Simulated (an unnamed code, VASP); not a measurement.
# Ga14Ge17O55 (amorphous 29Ga2O3-71GeO2 (mol %)) in two plane-wave programs, part 2 of 3

Aim: how closely do two programs agree when they are given the same cell, functional and k mesh? The cell is taken from a series of runs on this material, whose earlier steps may have relaxed, scaled, displaced or heated it; both programs get it as it stands.

VASP 6.6.1 and the unnamed code.

So far. Step 2 (VASP: single point, PBE, pair 1): The run ends at a pressure of -1.19 GPa, with forces up to 2.6 eV/Å.

### Step 4. Side by side

Known differences besides the potentials themselves: fixed occupations in the unnamed code, narrow Gaussian smearing in VASP; the cutoff is 420 eV in the unnamed code and 600 eV in VASP (PREC = Accurate, projectors in real space). Total energies have different zeros and are not compared.

Both answers:

```tsv
quantity	unnamed code	VASP	difference
pressure (GPa)	-0.98	-1.19	+0.21
gap on the k mesh (eV)	0.664	0.645	+0.019
```

Forces on 8 of the 86 atoms, those with the largest forces and the largest differences (eV/Å; atoms numbered as in POSCAR):

```tsv
atom	unnamed code x, y, z	VASP x, y, z
O39	1.154, 1.851, 1.433	1.126, 1.814, 1.389
O56	-0.653, -0.970, -2.385	-0.630, -0.932, -2.309
O58	-1.816, 1.398, -0.258	-1.778, 1.349, -0.237
O63	-1.251, -1.985, -0.215	-1.220, -1.920, -0.217
O65	1.496, -1.710, -0.761	1.446, -1.677, -0.717
O73	-0.191, -0.966, 1.659	-0.171, -0.945, 1.561
O75	1.129, 2.326, 0.029	1.085, 2.284, 0.036
O81	1.197, -1.519, 0.690	1.156, -1.456, 0.656
```

The forces differ by 26 meV/Å r.m.s., which is 3.5 % of the r.m.s. force of 0.752 eV/Å (both taken over all components). A gap on the mesh is an upper bound, since the band edges may lie between its points.

### Step 5. VASP: single point, PBE, pair 2

A single point takes one fixed geometry, so differences don't come from the geometry; what else differs is listed under the comparison. The cell compared in this pair holds 1111.64 Å³, against 1037.47 Å³ for the pair before.

The input, INCAR:

```
SYSTEM = Ga14Ge17O55
PREC = Accurate
ENCUT = 600
EDIFF = 1E-06
NELM = 120
ISMEAR = 0
SIGMA = 0.01
LREAL = Auto
ALGO = Normal
GGA = PE
NBANDS = 440
LORBIT = 11
LWAVE = .FALSE.
LCHARG = .FALSE.
ISIF = 2
LASPH = .TRUE.
GGA_COMPAT = .FALSE.
EFERMI = MIDGAP
NCORE = 2
```

The input, POSCAR:

```
Ga14Ge17O55
1.0
   10.3590800000      0.0000000000      0.0000000000
    0.0000000000     10.3590800000      0.0000000000
    0.0000000000      0.0000000000     10.3590800000
Ga Ge O
14 17 55
Direct
    0.4968200000      0.9325300000      0.1533200000
    0.5731800000      0.6667800000      0.3702200000
    0.2774800000      0.2218300000      0.3735200000
    0.6140600000      0.4418100000      0.1712600000
    0.5329400000      0.8965900000      0.4911300000
    0.6007800000      0.5496300000      0.8322700000
    0.1318000000      0.1393100000      0.0673500000
    0.2343700000      0.9878300000      0.5825400000
    0.4545100000      0.9562500000      0.8424600000
    0.2253700000      0.8950500000      0.0444700000
    0.6398900000      0.2611200000      0.8501700000
    0.3937600000      0.7008600000      0.6352700000
    0.5366800000      0.1524200000      0.3941500000
    0.9804500000      0.6808400000      0.9572700000
    0.7691800000      0.9246300000      0.0333200000
    0.8663900000      0.6841100000      0.2408000000
    0.0200000000      0.2279400000      0.5832600000
    0.0951000000      0.4990500000      0.4047800000
    0.0040800000      0.9584700000      0.8129000000
    0.7388200000      0.0625000000      0.6381000000
    0.7842400000      0.7401900000      0.6360600000
    0.4043200000      0.1945600000      0.0905400000
    0.0126700000      0.9611800000      0.3187700000
    0.3270100000      0.4959700000      0.2132400000
    0.2721300000      0.7871400000      0.3391900000
    0.2560100000      0.2248400000      0.7945900000
    0.0958700000      0.6822300000      0.6700600000
    0.4628400000      0.3920300000      0.6052400000
    0.8861600000      0.3621800000      0.0157600000
    0.7977900000      0.1851600000      0.2471800000
    0.2931500000      0.6372500000      0.9147700000
    0.6288600000      0.1008900000      0.7570500000
    0.2175700000      0.4013800000      0.3238700000
    0.5907400000      0.3881400000      0.7175500000
    0.9807300000      0.5751000000      0.3031700000
    0.7795900000      0.3250400000      0.1450400000
    0.1547000000      0.1586500000      0.4939400000
    0.2683800000      0.2416600000      0.9604000000
    0.8084400000      0.3053200000      0.8840500000
    0.6195900000      0.4911100000      0.9967400000
    0.9372100000      0.6804800000      0.6033400000
    0.5815700000      0.8508900000      0.2978100000
    0.4236200000      0.6034200000      0.8031600000
    0.3453600000      0.3358200000      0.7088500000
    0.3095800000      0.5450300000      0.0509500000
    0.1620300000      0.6034600000      0.8104400000
    0.3374500000      0.8017700000      0.9159200000
    0.1218800000      0.0121900000      0.9202000000
    0.4894400000      0.8606000000      0.6783600000
    0.6078800000      0.9004600000      0.9984300000
    0.0180700000      0.3707500000      0.4904100000
    0.0064200000      0.7895500000      0.8081700000
    0.0577900000      0.9990000000      0.6630800000
    0.3324600000      0.8542500000      0.2006100000
    0.7679000000      0.0504600000      0.1459100000
    0.2254400000      0.7966400000      0.6488900000
    0.7947600000      0.9065700000      0.6578900000
    0.6846500000      0.2496700000      0.3499400000
    0.4693100000      0.5465200000      0.5492700000
    0.1016800000      0.2474000000      0.7323800000
    0.3960200000      0.7708800000      0.4498200000
    0.8443000000      0.7743000000      0.0833700000
    0.3775400000      0.0272600000      0.0187200000
    0.1262200000      0.7398600000      0.0398300000
    0.8672700000      0.9781600000      0.9092000000
    0.4250200000      0.3466500000      0.1795000000
    0.1586500000      0.5832100000      0.5400600000
    0.3223400000      0.0763600000      0.7413400000
    0.4765900000      0.5618600000      0.2621900000
    0.3861200000      0.0317200000      0.4578500000
    0.4358700000      0.2897600000      0.4730200000
    0.9261600000      0.1066600000      0.3315800000
    0.2590500000      0.1616000000      0.2018600000
    0.5012000000      0.1065200000      0.2207100000
    0.5312600000      0.2241200000      0.9822700000
    0.9266600000      0.5201500000      0.0066800000
    0.8637800000      0.1692700000      0.6133700000
    0.2358000000      0.6322000000      0.2951400000
    0.1510700000      0.8919600000      0.3963000000
    0.0793400000      0.9792200000      0.1660400000
    0.9090400000      0.8286100000      0.3194000000
    0.6667300000      0.7330600000      0.5167400000
    0.7251300000      0.6614400000      0.7691600000
    0.0029600000      0.2578600000      0.0700400000
    0.7243600000      0.6007200000      0.2624600000
    0.6410700000      0.0433400000      0.5037200000
```

The input, KPOINTS:

```
Automatic mesh
0
Gamma
1 1 1
0 0 0
```

PAW data sets: Ga_d, Ge_d and O (PBE family, release 64).

Launch:

```console
$ mpirun -np 8 vasp_gam
```

Numbers of over 12 decimals in the logs are rounded to 6 here.

The log of the run:

```text
[... set-up lines as in an earlier step ...]
 entering main loop
       N       E                     dE             d eps       ncg     rms          rms(c)
DAV:   1     0.260812039225E+05    0.26081E+05   -0.26299E+05   976   0.476E+03
DAV:   2     0.624973670982E+04   -0.19831E+05   -0.18531E+05   880   0.132E+03
DAV:   3     0.505941523578E+03   -0.57438E+04   -0.53955E+04  1072   0.444E+02
DAV:   4    -0.509280513809E+03   -0.10152E+04   -0.98631E+03  1064   0.197E+02
[...]
DAV:  18    -0.517301439019E+03   -0.28373E-05   -0.50546E-05  1176   0.328E-02    0.553E-03
DAV:  19    -0.517301439759E+03   -0.73964E-06   -0.14373E-05   816   0.196E-02    0.380E-03
DAV:  20    -0.517301439674E+03    0.84852E-07   -0.93109E-06   832   0.902E-03
   1 F= -.51730144E+03 E0= -.51730144E+03  d E =0.000000E+00
```

Parts of OUTCAR (step 5):

```text
  FREE ENERGIE OF THE ION-ELECTRON SYSTEM (eV)
  ---------------------------------------------------
  free  energy   TOTEN  =      -517.3014396738 eV

  energy  without entropy=     -517.3014396738  energy(sigma->0) =     -517.30143967
```

The run ends at a pressure of -0.07 GPa, with forces up to 2.6 eV/Å.

### Step 6. The unnamed code: single point, PBE, pair 2

The same cell, functional and mesh now go to the unnamed code, which takes its cutoff from its data sets.

The cell is taken from a series of runs on this material, whose earlier steps may have relaxed, scaled, displaced or heated it; both programs get it as it stands.

The input, input.yaml:

```yaml
crystal:
  lattice:
    - [10.35908, 0.0, 0.0]
    - [0.0, 10.35908, 0.0]
    - [0.0, 0.0, 10.35908]
  atoms:
    - { symbol: Ga, position: [0.49682, 0.93253, 0.15332] }
    - { symbol: Ga, position: [0.57318, 0.66678, 0.37022] }
    - { symbol: Ga, position: [0.27748, 0.22183, 0.37352] }
    - { symbol: Ga, position: [0.61406, 0.44181, 0.17126] }
    - { symbol: Ga, position: [0.53294, 0.89659, 0.49113] }
    - { symbol: Ga, position: [0.60078, 0.54963, 0.83227] }
    - { symbol: Ga, position: [0.1318, 0.13931, 0.06735] }
    - { symbol: Ga, position: [0.23437, 0.98783, 0.58254] }
    - { symbol: Ga, position: [0.45451, 0.95625, 0.84246] }
    - { symbol: Ga, position: [0.22537, 0.89505, 0.04447] }
    - { symbol: Ga, position: [0.63989, 0.26112, 0.85017] }
    - { symbol: Ga, position: [0.39376, 0.70086, 0.63527] }
    - { symbol: Ga, position: [0.53668, 0.15242, 0.39415] }
    - { symbol: Ga, position: [0.98045, 0.68084, 0.95727] }
    - { symbol: Ge, position: [0.76918, 0.92463, 0.03332] }
    - { symbol: Ge, position: [0.86639, 0.68411, 0.2408] }
    - { symbol: Ge, position: [0.02, 0.22794, 0.58326] }
    - { symbol: Ge, position: [0.0951, 0.49905, 0.40478] }
    - { symbol: Ge, position: [0.00408, 0.95847, 0.8129] }
    - { symbol: Ge, position: [0.73882, 0.0625, 0.6381] }
    - { symbol: Ge, position: [0.78424, 0.74019, 0.63606] }
    - { symbol: Ge, position: [0.40432, 0.19456, 0.09054] }
    - { symbol: Ge, position: [0.01267, 0.96118, 0.31877] }
    - { symbol: Ge, position: [0.32701, 0.49597, 0.21324] }
    - { symbol: Ge, position: [0.27213, 0.78714, 0.33919] }
    - { symbol: Ge, position: [0.25601, 0.22484, 0.79459] }
    - { symbol: Ge, position: [0.09587, 0.68223, 0.67006] }
    - { symbol: Ge, position: [0.46284, 0.39203, 0.60524] }
    - { symbol: Ge, position: [0.88616, 0.36218, 0.01576] }
    - { symbol: Ge, position: [0.79779, 0.18516, 0.24718] }
    - { symbol: Ge, position: [0.29315, 0.63725, 0.91477] }
    - { symbol: O, position: [0.62886, 0.10089, 0.75705] }
    - { symbol: O, position: [0.21757, 0.40138, 0.32387] }
    - { symbol: O, position: [0.59074, 0.38814, 0.71755] }
    - { symbol: O, position: [0.98073, 0.5751, 0.30317] }
    - { symbol: O, position: [0.77959, 0.32504, 0.14504] }
    - { symbol: O, position: [0.1547, 0.15865, 0.49394] }
    - { symbol: O, position: [0.26838, 0.24166, 0.9604] }
    - { symbol: O, position: [0.80844, 0.30532, 0.88405] }
    - { symbol: O, position: [0.61959, 0.49111, 0.99674] }
    - { symbol: O, position: [0.93721, 0.68048, 0.60334] }
    - { symbol: O, position: [0.58157, 0.85089, 0.29781] }
    - { symbol: O, position: [0.42362, 0.60342, 0.80316] }
    - { symbol: O, position: [0.34536, 0.33582, 0.70885] }
    - { symbol: O, position: [0.30958, 0.54503, 0.05095] }
    - { symbol: O, position: [0.16203, 0.60346, 0.81044] }
    - { symbol: O, position: [0.33745, 0.80177, 0.91592] }
    - { symbol: O, position: [0.12188, 0.01219, 0.9202] }
    - { symbol: O, position: [0.48944, 0.8606, 0.67836] }
    - { symbol: O, position: [0.60788, 0.90046, 0.99843] }
    - { symbol: O, position: [0.01807, 0.37075, 0.49041] }
    - { symbol: O, position: [0.00642, 0.78955, 0.80817] }
    - { symbol: O, position: [0.05779, 0.999, 0.66308] }
    - { symbol: O, position: [0.33246, 0.85425, 0.20061] }
    - { symbol: O, position: [0.7679, 0.05046, 0.14591] }
    - { symbol: O, position: [0.22544, 0.79664, 0.64889] }
    - { symbol: O, position: [0.79476, 0.90657, 0.65789] }
    - { symbol: O, position: [0.68465, 0.24967, 0.34994] }
    - { symbol: O, position: [0.46931, 0.54652, 0.54927] }
    - { symbol: O, position: [0.10168, 0.2474, 0.73238] }
    - { symbol: O, position: [0.39602, 0.77088, 0.44982] }
    - { symbol: O, position: [0.8443, 0.7743, 0.08337] }
    - { symbol: O, position: [0.37754, 0.02726, 0.01872] }
    - { symbol: O, position: [0.12622, 0.73986, 0.03983] }
    - { symbol: O, position: [0.86727, 0.97816, 0.9092] }
    - { symbol: O, position: [0.42502, 0.34665, 0.1795] }
    - { symbol: O, position: [0.15865, 0.58321, 0.54006] }
    - { symbol: O, position: [0.32234, 0.07636, 0.74134] }
    - { symbol: O, position: [0.47659, 0.56186, 0.26219] }
    - { symbol: O, position: [0.38612, 0.03172, 0.45785] }
    - { symbol: O, position: [0.43587, 0.28976, 0.47302] }
    - { symbol: O, position: [0.92616, 0.10666, 0.33158] }
    - { symbol: O, position: [0.25905, 0.1616, 0.20186] }
    - { symbol: O, position: [0.5012, 0.10652, 0.22071] }
    - { symbol: O, position: [0.53126, 0.22412, 0.98227] }
    - { symbol: O, position: [0.92666, 0.52015, 0.00668] }
    - { symbol: O, position: [0.86378, 0.16927, 0.61337] }
    - { symbol: O, position: [0.2358, 0.6322, 0.29514] }
    - { symbol: O, position: [0.15107, 0.89196, 0.3963] }
    - { symbol: O, position: [0.07934, 0.97922, 0.16604] }
    - { symbol: O, position: [0.90904, 0.82861, 0.3194] }
    - { symbol: O, position: [0.66673, 0.73306, 0.51674] }
    - { symbol: O, position: [0.72513, 0.66144, 0.76916] }
    - { symbol: O, position: [0.00296, 0.25786, 0.07004] }
    - { symbol: O, position: [0.72436, 0.60072, 0.26246] }
    - { symbol: O, position: [0.64107, 0.04334, 0.50372] }
kpoints:
  mp_grid: { grid: [1, 1, 1] }
hamiltonian:
  xc: pbe
scf:
  occupations: { method: fixed }
output:
  forces: true
  stress: true
  populations: true
  dos:
    method: { smearing: { sigma: 0.08 } }
    de: 0.1
    projected: { site_lists: { Ga: [Ga], Ge: [Ge], O: [O] } }
  eigenvalues: true
  write_density: true
  write_potential: true
  volumetric_format: npy
```

Launch:

```console
$ dft run input.yaml --threads 8 --pin off --max-ram 15872MiB --backend cpu --events-out ev --progress --plain --runs-dir out
```

The log of the run:

```text
[...]
Crystal: 86 atoms, lattice volume = 1111.638 Å³
Basis set: ecut = 420 eV, 21823 PW (Γ), exchange–correlation on 144×144×144 points (8 copies of the dense FFT grid, shifted against one another)
Bands: 461, of which v1, the nominal top of the filled ones, is band 375 counted from 1 (374 counted from 0)
Symmetry: 1 space group operations
[...]
k-points: 1
[...]
--- Löwdin populations: 86 sites ---
  site symbol       q [e]
     0     Ga     11.9581
     1     Ga     11.9606
     2     Ga     11.9496
     3     Ga     11.9472
     4     Ga     11.9969
     5     Ga     11.9222
     6     Ga     11.9729
     7     Ga     12.0104
[...]
82      O      6.7305
    83      O      6.7414
    84      O      6.6775
    85      O      6.6726
  spilling = 0.004225 (of n_electrons = 750.000000)
[key lines of the parts left out:]
SCF converged after 10 iterations
Free energy (F): -157175.797982 eV
Fermi energy:    5.783369 eV
P = ⅓ Tr σ = 0.1970 GPa (1.970 kbar)
```

The job ended after 13 s (8 threads of Arm Neoverse V2, shared host; peak memory 1.7 GiB).

### Step 7. Comparison

Both answers:

```tsv
quantity	unnamed code	VASP	difference
pressure (GPa)	0.20	-0.07	+0.26
gap on the k mesh (eV)	0.883	0.852	+0.031
```

Forces on 8 of the 86 atoms, those with the largest forces and the largest differences (eV/Å; atoms numbered as in POSCAR):

```tsv
atom	unnamed code x, y, z	VASP x, y, z
O47	0.517, 2.295, 0.581	0.528, 2.253, 0.566
O48	1.732, 0.891, 1.817	1.686, 0.882, 1.759
O54	0.521, 0.912, -2.080	0.489, 0.875, -1.998
O61	1.547, -0.961, 1.626	1.468, -0.965, 1.558
O69	2.335, -0.377, 0.146	2.275, -0.388, 0.145
O71	0.040, -1.174, -1.956	0.053, -1.116, -1.893
O82	-1.734, 0.088, -1.914	-1.669, 0.092, -1.850
O86	-0.771, -0.090, -1.734	-0.704, -0.068, -1.663
```

The forces differ by 29 meV/Å r.m.s., which is 3.4 % of the r.m.s. force of 0.854 eV/Å (both taken over all components). A gap on the mesh is an upper bound, since the band edges may lie between its points.

(Continued in part 3 of 3.)

[Lines on the potential files, build, host, timing and source positions are cut from VASP's logs without a mark.]

[Logs are printed without paths, hosts, clocks, repeated set-up lines and the standing remarks that a program may print on its own settings, such as how far it seeks lower states.]

[Hosts, paths, dates, database ids (printed as entryN), source tags and the programs' standing remarks are cut or masked in the printed files.]

[VASP runs that did not converge can be left out without a line of their own.]
